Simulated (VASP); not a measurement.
# LuAs3 (P1) in VASP: single point with r2SCAN

Aim: the single point of LuAs3 with r2SCAN.

Program: VASP 6.6.1. These are calculated values, not measurements. Logs are shortened: lines on timing, memory, paths and dates and some standing lists are left out, and cuts for length are marked.

**1. The crystal as given**

The typed cell holds 4 atoms: a = 4.435 Å, b = 4.410 Å, c = 4.425 Å, α = 90.16°, β = 90.36°, γ = 89.74°.

The cell was built by a generator and needn't be a form met in nature.

**2. Single point, r2SCAN**

POSCAR reads:

```
LuAs3
1.0
    4.4347304200      0.0098955600     -0.0139382500
    0.0098955600      4.4096844100     -0.0060092100
   -0.0139382500     -0.0060092100      4.4252815600
Lu As
1 3
Direct
    0.0084410000      0.9803660000      0.9724100000
    0.0042900000      0.4917110000      0.4971370000
    0.5166510000      0.0367320000      0.5225080000
    0.5025170000      0.5074300000      0.9803300000
```

INCAR.step1 reads:

```
  PREC = Accurate
  ENCUT = 520
  ISMEAR = -5
  SIGMA = 0.1
  LREAL = False
  LASPH = True
  NELM = 100
  NBANDS = 28
  GGA = PE
  ALGO = Normal
  EDIFF = 1E-4
  LWAVE = True
  LCHARG = False
```

INCAR.step2 reads:

```
  PREC = Accurate
  ENCUT = 520
  EDIFF = 1E-6
  ISMEAR = -1
  SIGMA = 0.1
  LREAL = False
  LASPH = True
  NELM = 100
  ALGO = Normal
  ISIF = 2
  LWAVE = False
  LCHARG = False
  METAGGA = R2SCAN
  LMIXTAU = True
  LORBIT = 11
  NBANDS = 28
  ISTART = 1
```

KPOINTS reads:

```
regular mesh
0
Gamma
  4 4 4
```

Potentials or basis: VASP PAW PBE potentials, release 64 (Lu, As).

Launch:

```bash
> cat potpaw_PBE.64/Lu/POTCAR potpaw_PBE.64/As/POTCAR > POTCAR
> cp INCAR.step1 INCAR
> mpirun -np 1 vasp_std > vasp.out
> cp INCAR.step2 INCAR
> mpirun -np 1 vasp_std > vasp.out
```

OUTCAR:

```text
PREC = Accurate
   ENCUT = 520
   EDIFF = 1E-6
   ISMEAR = -1
   LREAL = False
   LASPH = True
   NELM = 100
   ISIF = 2
   METAGGA = R2SCAN
   LORBIT = 11
   ISTART = 1

 ion  position               nearest neighbor table
   1  0.008  0.980  0.972-   3 2.95   2 3.01   4 3.02   3 3.03   4 3.07   2 3.09   2 3.17   4 3.20
                             4 3.22   2 3.23   3 3.29   3 3.32
   2  0.004  0.492  0.497-   1 3.01   1 3.09   1 3.17   1 3.23
   3  0.517  0.037  0.523-   4 2.90   1 2.95   1 3.03   1 3.29   1 3.32
   4  0.503  0.507  0.980-   3 2.90   1 3.02   1 3.07   1 3.20   1 3.22

  LATTYP: Found a triclinic cell.
 ALAT       =     6.2387771008
 B/A-ratio  =     0.7068211504
 C/A-ratio  =     1.0010403598
 COS(alpha) =     0.0012481993
 COS(beta)  =     0.5003273215
 COS(gamma) =     0.7048863303

  Lattice vectors:

 A1 = (   0.0040426900,  -4.4036752000,  -4.4192723500)
 A2 = (  -0.0098955600,  -4.4096844100,   0.0060092100)
 A3 = (  -4.4207921700,  -0.0038863500,  -4.4113433100)

Analysis of symmetry for initial positions (statically):
=====================================================================
 Subroutine PRICEL returns:
 Original cell was already a primitive cell.

 Routine SETGRP: Setting up the symmetry group for a
 triclinic supercell.

 Subroutine GETGRP returns: Found  1 space group operations
 (whereof  1 operations were pure point group operations)
 out of a pool of  2 trial point group operations.

The static configuration has the point symmetry C_1 .

Analysis of symmetry for dynamics (positions and initial velocities):
=====================================================================
 Subroutine PRICEL returns:
 Original cell was already a primitive cell.

 Routine SETGRP: Setting up the symmetry group for a
 triclinic supercell.

 Subroutine GETGRP returns: Found  1 space group operations
 (whereof  1 operations were pure point group operations)
 out of a pool of  2 trial point group operations.

The dynamic configuration has the point symmetry C_1 .

 Subroutine INISYM returns: Found  1 space group operations
 (whereof  1 operations are pure point group operations),
 and found     1 'primitive' translations

----------------------------------------------------------------------------------------

                                     Primitive cell

  volume of cell :      86.5383

  direct lattice vectors                    reciprocal lattice vectors
     4.434730420  0.009895560 -0.013938250     0.225496207 -0.000505058  0.000709557
     0.009895560  4.409684410 -0.006009210    -0.000505058  0.226775149  0.000306353
    -0.013938250 -0.006009210  4.425281560     0.000709557  0.000306353  0.225976973

  length of vectors
     4.434763364  4.409699608  4.425307591     0.225497889  0.226775918  0.225978294

  position of ions in fractional coordinates (direct lattice)
     0.008441000  0.980366000  0.972410000
     0.004290000  0.491711000  0.497137000
     0.516651000  0.036732000  0.522508000
     0.502517000  0.507430000  0.980330000

  ion indices of the primitive-cell ions
   primitive index   ion index
                 1           1
                 2           2
                 3           3
                 4           4

----------------------------------------------------------------------------------------

 KPOINTS: regular mesh

Automatic generation of k-mesh.
 Grid dimensions read from file:
 generate k-points for:    4    4    4

 Generating k-lattice:

  Cartesian coordinates                     Fractional coordinates (reciprocal lattice)
     0.056374052 -0.000126265  0.000177389     0.250000000  0.000000000  0.000000000
    -0.000126265  0.056693787  0.000076588     0.000000000  0.250000000  0.000000000
     0.000177389  0.000076588  0.056494243    -0.000000000  0.000000000  0.250000000

  Length of vectors
     0.056374472  0.056693980  0.056494574

  Shift w.r.t. Gamma in fractional coordinates (k-lattice)
     0.000000000  0.000000000  0.000000000

 Subroutine IBZKPT returns following result:
 ===========================================

 Found     36 irreducible k-points:

 Following reciprocal coordinates:
            Coordinates               Weight
  0.000000  0.000000  0.000000      1.000000
  0.250000  0.000000  0.000000      2.000000
  0.500000  0.000000  0.000000      1.000000
  0.000000  0.250000  0.000000      2.000000
  0.250000  0.250000  0.000000      2.000000
  0.500000  0.250000  0.000000      2.000000
[... 16 lines left out ...]
 -0.000000 -0.250000  0.250000      2.000000
  0.250000 -0.250000  0.250000      2.000000
 [... further k-points ...]
   k-points           NKPTS =     36   k-points in BZ     NKDIM =     36   number of bands    NBANDS=     28
   number of dos      NEDOS =    301   number of ions     NIONS =      4
   total plane-waves  NPLWV =  46656
   dimension x,y,z NGX =    36 NGY =   36 NGZ =   36
   dimension x,y,z NGXF=    72 NGYF=   72 NGZF=   72
   ions per type =               1   3
   NGX,Y,Z   is equivalent  to a cutoff of  13.50, 13.57, 13.52 a.u.
   NGXF,Y,Z  is equivalent  to a cutoff of  26.99, 27.14, 27.05 a.u.
 SYSTEM =  unknown system
   PREC   = accura    normal or accurate (medium, high low for compatibility)
   ISTART =      1    job   : 0-new  1-cont  2-samecut
   ICHARG =      0    charge: 1-file 2-atom 10-const
   ISPIN  =      1    spin polarized calculation?
   LNONCOLLINEAR =      F non collinear calculations
   LSORBIT =      F    spin-orbit coupling
   LASPH  =      T    aspherical Exc in radial PAW
   ENCUT  =  520.0 eV  38.22 Ry    6.18 a.u.   8.25  8.20  8.23*2*pi/ulx,y,z
   NELM   =    100;   NELMIN=  2; NELMDL=  0     # of ELM steps
   EDIFF  = 0.1E-05   stopping-criterion for ELM
   LREAL  =      F    real-space projection
   EDIFFG = 0.1E-04   stopping-criterion for IOM
   NSW    =      0    number of steps for IOM
   IBRION =     -1    ionic relax: 0-MD 1-quasi-New 2-CG
   NFREE  =      0    steps in history (QN), initial steepest desc. (CG)
   ISIF   =      2    stress and relaxation
   ISYM   =      2    0-nonsym 1-usesym 2-fastsym
   POTIM  = 0.5000    time-step for ionic-motion
   TEBEG  =    0.0;   TEEND  =   0.0 temperature during run
   PSTRESS=    0.0 pullay stress
   NELECT =      40.0000    total number of electrons
   NUPDOWN=      -1.0000    fix difference up-down
   EMIN   =  10.00;   EMAX   =-10.00  energy-range for DOS
   EFERMI =   0.00;   METHOD = LEGACY
   ISMEAR =    -1;   SIGMA  =   0.10  broadening in eV -4-tet -1-fermi 0-gaus
   EFERMI_NEDOS =   21; number of points for ismear=-14 and -15
   IALGO  =     38    algorithm
   IMIX   =      4    mixing-type and parameters
     AMIX     =   0.40;   BMIX     =  1.00
     AMIX_MAG =   1.60;   BMIX_MAG =  1.00
  volume/ion in A,a.u.               =      21.63       146.00
  Fermi-wavevector in a.u.,A,eV,Ry     =   1.265781  2.391980 21.799289  1.602203
  Thomas-Fermi vector in A             =   2.399017
   LORBIT       =     11    0 simple, 1 ext, 2 COOP (PROOUT), +10 PAW based schemes
   METAGGA = R2SCAN    functional components
   LHFCALC =     F    Hartree Fock is set to
   AEXX    =    0.0000 exact exchange contribution
   IVDW    =     0    specifies the selected vdW correction
   LEPSILON=     F    determine dielectric tensor
   LRPA    =     F    only Hartree local field effects (RPA)
 non-spin polarized calculation
  energy-cutoff  :      520.00
  volume of cell :       86.54
 maximum number of plane-waves:      2354
 NGX is ok and might be reduce to    36
   NGX = 17   NGY = 17   NGZ = 17

 number of electron      40.0000003 magnetization

 Free energy of the ion-electron system (eV)
  ---------------------------------------------------
  ext. energy  EPLUGINS =         0.00000000
  ---------------------------------------------------
  free energy    TOTEN  =       -83.56679952 eV

  energy without entropy =      -83.50419345  energy(sigma->0) =      -83.53549649

 E-fermi :   5.1626     XC(G=0): -11.3086

 val. band max:        5.0972524317   @ k =  -0.0000   0.2500   0.2500
 cond. band min:       5.1660827508   @ k =   0.5000   0.2500   0.0000
 fundamental gap:      0.0688303191
 Fermi energy:         5.1626285151

 k-point     1 :       0.0000    0.0000    0.0000
  band No.  band energies     occupation
      1     -53.8416      2.00000
      2     -23.8363      2.00000
      3     -23.8319      2.00000
      4     -23.8262      2.00000
      5      -9.2608      2.00000
      6      -4.5158      2.00000
[... 20 lines left out ...]
     27       8.0176      0.00000
     28       8.2123      0.00000

 k-point     2 :       0.2500    0.0000    0.0000
  band No.  band energies     occupation
      1     -53.8415      2.00000
      2     -23.8439      2.00000
      3     -23.8318      2.00000
      4     -23.8284      2.00000
      5      -8.8199      2.00000
      6      -5.5676      2.00000
[... 20 lines left out ...]
     27       8.5659      0.00000
     28       9.0762      0.00000

 k-point     3 :       0.5000    0.0000    0.0000
  band No.  band energies     occupation
      1     -53.8414      2.00000
      2     -23.8558      2.00000
      3     -23.8308      2.00000
      4     -23.8272      2.00000
      5      -7.9436      2.00000
      6      -6.9202      2.00000
[... 616 lines left out ...]
      3     -23.8423      2.00000
      4     -23.8254      2.00000
      5      -8.4249      2.00000
      6      -5.5863      2.00000
[... 20 lines left out ...]
     27       9.2939      0.00000
     28       9.5643      0.00000

 k-point    24 :       0.2500   -0.2500    0.2500
  band No.  band energies     occupation
      1     -53.8412      2.00000
      2     -23.8448      2.00000
      3     -23.8411      2.00000
      4     -23.8356      2.00000
      5      -8.0301      2.00000
      6      -5.5624      2.00000
[... 20 lines left out ...]
     27      10.3729      0.00000
     28      10.9835      0.00000

 [... further k-points ...]

------------------------ aborting loop because EDIFF is reached ----------------------------------------

  FORCE on cell =-STRESS in cart. coord.  units (eV):
  Direction    XX          YY          ZZ          XY          YZ          ZX
  --------------------------------------------------------------------------------------
  -------------------------------------------------------------------------------------
  Total       -2.7276020     -3.0609041     -2.8673967     -0.1173273     -0.1781283      0.0412900
  in kB      -50.4990505    -56.6698326    -53.0872203     -2.1722072     -3.2978823      0.7644469
  external PRESSURE =     -53.4187011 kB  Pullay stress =       0.0000000 kB

 VOLUME and BASIS-vectors are now :
 -----------------------------------------------------------------------------
  energy-cutoff  :      520.00
  volume of cell :       86.54
      direct lattice vectors                 reciprocal lattice vectors
     4.434730420  0.009895560 -0.013938250     0.225496207 -0.000505058  0.000709557
     0.009895560  4.409684410 -0.006009210    -0.000505058  0.226775149  0.000306353
    -0.013938250 -0.006009210  4.425281560     0.000709557  0.000306353  0.225976973

 POSITION                                       TOTAL-FORCE (eV/Angst)
 -----------------------------------------------------------------------------------
      0.03358      4.31734      4.29718         0.036029      0.009295      0.334473
      0.01696      2.16535      2.19696         0.022599      0.165210     -0.155957
      2.28429      0.16395      2.30482        -0.135177     -0.130805     -0.418847
      2.21988      2.23669      4.32818         0.076549     -0.043700      0.240330
 -----------------------------------------------------------------------------------
    total drift:                               -0.001562     -0.005790     -0.005906

  FREE ENERGIE OF THE ION-ELECTRON SYSTEM (eV)
  ---------------------------------------------------
  free  energy   TOTEN  =       -83.5667995217 eV

  energy  without entropy=      -83.5041934532  energy(sigma->0) =      -83.53549649

 total charge

# of ion       s       p       d       f       tot
--------------------------------------------------
    1        2.178   6.029   0.747  14.006  22.961
    2        1.309   1.358   0.034   0.000   2.701
    3        1.309   1.357   0.036   0.000   2.702
    4        1.309   1.356   0.034   0.000   2.699
--------------------------------------------------
tot          6.106  10.100   0.851  14.006  31.063
```

Wall time 1.9 min (1 thread of Intel Xeon 6975P-C (Granite Rapids), shared host); peak memory 0.27 GiB.

Results:

- Free energy: -83.5668 eV
- Pressure: -5.3 GPa
- Largest force: 0.459 eV/Å
- Band gap on the k mesh: none (metal or under the smearing width)
- Valence electrons inside the program's atomic spheres: Lu 22.96; As 2.70

Forces in eV/Å, atoms in the order of the input:
```
Lu   0.036  0.009  0.334
As   0.023  0.165 -0.156
As  -0.135 -0.131 -0.419
As   0.077 -0.044  0.240
```

Caveat: the PAW data sets were made with another functional, which shifts forces and pressure a little; tetrahedron occupations give inexact forces and stress in metals.
